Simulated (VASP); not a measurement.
MoS$_{2}$ (2H layered) is relaxed at rising pressure, each step from the one before. Symmetry mostly holds the structure type, and other phases were not tried. From 30 GPa on, the mesh is denser and the smearing differs, which can leave a small step in the series.

Input:

Space group P6₃/mmc (No. 194); a = 3.1401 Å, b = 3.1401 Å, c = 12.5166 Å, α = 90.00°, β = 90.00°, γ = 120.00°

| atom | site | symmetry | x | y | z |
|---|---|---|---|---|---|
| Mo | 2c | -6m2 | 0.3333 | 0.6667 | 0.2500 |
| S | 4f | 3m. | 0.6667 | 0.3333 | 0.1254 |

Level of theory: PBEsol GGA, VASP's PBE PAW potentials (set 64) (plane waves; VASP). Numerical set-up: 500 eV cut-off, 8×8×2 Γ-centred mesh and Gaussian smearing of 0.050 eV up to 20 GPa, 12×12×3 and first-order Methfessel–Paxton smearing of 0.1 eV at 30 and 45 GPa, potentials Mo_sv S.

Without a dispersion term in the relaxation, distances and binding between the weakly bound layers, chains or molecules are unreliable, and so is what depends on them.

```json
[
 {"P (GPa)": "0", "V (Å³/atom)": "17.81", "H − H(0) (eV/atom)": "0.000", "space group": "P6_3/mmc", "k-mesh": "8×8×2"},
 {"P (GPa)": "5", "V (Å³/atom)": "16.17", "H − H(0) (eV/atom)": "0.526", "space group": "P6_3/mmc", "k-mesh": "8×8×2"},
 {"P (GPa)": "10", "V (Å³/atom)": "15.39", "H − H(0) (eV/atom)": "1.019", "space group": "P6_3/mmc", "k-mesh": "8×8×2"},
 {"P (GPa)": "20", "V (Å³/atom)": "14.37", "H − H(0) (eV/atom)": "1.946", "space group": "P6_3/mmc", "k-mesh": "8×8×2"},
 {"P (GPa)": "30", "V (Å³/atom)": "13.63", "H − H(0) (eV/atom)": "2.818", "space group": "P6_3/mmc", "k-mesh": "12×12×3"},
 {"P (GPa)": "45", "V (Å³/atom)": "12.78", "H − H(0) (eV/atom)": "4.053", "space group": "P6_3/mmc", "k-mesh": "12×12×3"}
]
```

Pressures at which the relaxation failed are left out.
